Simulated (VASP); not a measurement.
Input:

```
CELL_PARAMETERS angstrom
      2.72794     0.00000     0.00000
      0.00000     2.70066     0.00000
      0.00000     0.00000     3.71947
ATOMIC_POSITIONS crystal
  Fe 0.00000 0.00000 0.00000
  Pt 0.50000 0.50000 0.50000
```
Starting moments (μB, in the order of the record's atoms Fe Pt): 2.9 0.3.

Method: PBE GGA, VASP's PBE PAW potentials (set 64) (plane waves; VASP). Numerical set-up: 480 eV cut-off, 12×12×10 Γ-centred mesh, first-order Methfessel-Paxton smearing of 0.10 eV, potentials Fe Pt.

Unless said otherwise, spin-orbit coupling is left out, though it shifts the bands of the heavy elements here.

Task: Estimate the cell moment, energy per atom (σ→0), pressure, band gap (on the k-mesh) with the smallest direct gap where there is one.

Result: 
| Quantity | Value |
|---|---|
| band gap (on the k-mesh) | none (metal, semimetal or under 0.01 eV) |
| cell moment | 3.27 μB |
| energy per atom (σ→0) | -7.395 eV/atom |
| pressure | 4.57 GPa |

Task: Give the moment on each site (PAW-sphere projection).

Result: 
| site | moment (μB) |
|---|---|
| Fe1 | 2.91 |
| Pt2 | 0.33 |

The absolute energy has meaning only against runs of the same code, potentials and settings.

The compound is FePt in the L1_0 structure. This cell was strained or had an atom moved on purpose.
